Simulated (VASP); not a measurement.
All values below come from PBE GGA, VASP's PBE PAW potentials (set 64) (plane waves; VASP 6.6.1).

The input files of a VASP run:

INCAR:
```
SYSTEM = Sn
PREC = Accurate; ENCUT = 520; LREAL = F
LASPH = T
EDIFF = 1E-6; NELM = 100; ALGO = Normal
LMAXMIX = 4
ISMEAR = 1; SIGMA = 0.1
GGA = PE
IBRION = 2; NSW = 60; ISIF = 3
EDIFFG = -0.01
LWAVE = F; LCHARG = F
```

File POSCAR:
```
Sn
1
    0.0000000000     3.3268854953     3.3268854953
    3.3268854953     0.0000000000     3.3268854953
    3.3268854953     3.3268854953     0.0000000000
Sn
2
Direct
  0.0000000000   0.0000000000   0.0000000000
  0.2500000000   0.2500000000   0.2500000000
```

File KPOINTS:
```
Automatic mesh
0
Gamma
9 9 9
0 0 0
```

POTCAR, in this order: Sn_d (PBE.64 set). Program: vasp_std.

Output of the run:

File OSZICAR:
```
       N       E                     dE             d eps       ncg     rms          rms(c)
DAV:   1     0.205521913889E+03    0.20552E+03   -0.14974E+04  1260   0.217E+03
DAV:   2     0.119964522973E+02   -0.19353E+03   -0.19148E+03  1264   0.440E+02
DAV:   3    -0.708475770503E+01   -0.19081E+02   -0.18974E+02  1412   0.145E+02
DAV:   4    -0.770867739751E+01   -0.62392E+00   -0.62238E+00  1442   0.287E+01
DAV:   5    -0.773198626600E+01   -0.23309E-01   -0.23308E-01  1742   0.514E+00    0.290E+00
DAV:   6    -0.770087894222E+01    0.31107E-01   -0.26423E-02  1530   0.234E+00    0.170E+00
DAV:   7    -0.768592674457E+01    0.14952E-01   -0.43564E-02  1356   0.243E+00    0.164E-01
DAV:   8    -0.768755066949E+01   -0.16239E-02   -0.50254E-03  1360   0.926E-01    0.579E-02
DAV:   9    -0.768800395040E+01   -0.45328E-03   -0.68083E-04  1564   0.166E-01    0.161E-02
DAV:  10    -0.768801562559E+01   -0.11675E-04   -0.32171E-05  1492   0.563E-02    0.572E-03
DAV:  11    -0.768802051333E+01   -0.48877E-05   -0.87075E-06  1036   0.174E-02    0.169E-03
DAV:  12    -0.768802070851E+01   -0.19518E-06   -0.19682E-07   820   0.582E-03
   1 F= -.76880207E+01 E0= -.76878706E+01  d E =-.768802E+01
```

OUTCAR:
```
------------------------ aborting loop because EDIFF is reached ----------------------------------------
  FORCE on cell =-STRESS in cart. coord.  units (eV):
  Direction    XX          YY          ZZ          XY          YZ          ZX
  --------------------------------------------------------------------------------------
  Total       -0.0068575     -0.0068575     -0.0068575      0.0000000      0.0000000     -0.0000000
  in kB       -0.1491870     -0.1491870     -0.1491870      0.0000000      0.0000000     -0.0000000
  external PRESSURE =      -0.1491870 kB  Pullay stress =       0.0000000 kB
  volume of cell :       73.65
      direct lattice vectors                 reciprocal lattice vectors
     0.000000000  3.326885495  3.326885495    -0.150290715  0.150290715  0.150290715
     3.326885495  0.000000000  3.326885495     0.150290715 -0.150290715  0.150290715
     3.326885495  3.326885495  0.000000000     0.150290715  0.150290715 -0.150290715
 POSITION                                       TOTAL-FORCE (eV/Angst)
 -----------------------------------------------------------------------------------
      0.00000      0.00000      0.00000        -0.000000     -0.000000     -0.000000
      1.66344      1.66344      1.66344         0.000000      0.000000      0.000000
 -----------------------------------------------------------------------------------
    total drift:                                0.000000      0.000000      0.000000
  FREE ENERGIE OF THE ION-ELECTRON SYSTEM (eV)
  ---------------------------------------------------
  free  energy   TOTEN  =        -7.6880207085 eV

  energy  without entropy=       -7.6875705105  energy(sigma->0) =       -7.68787064

 reached required accuracy - stopping structural energy minimisation
```
(Selected blocks of OUTCAR.)

The compound is Sn in the diamond structure, grey tin, stable below 13 °C. It was relaxed first, which changed the volume by +8 %. The start is the result of an earlier pass.
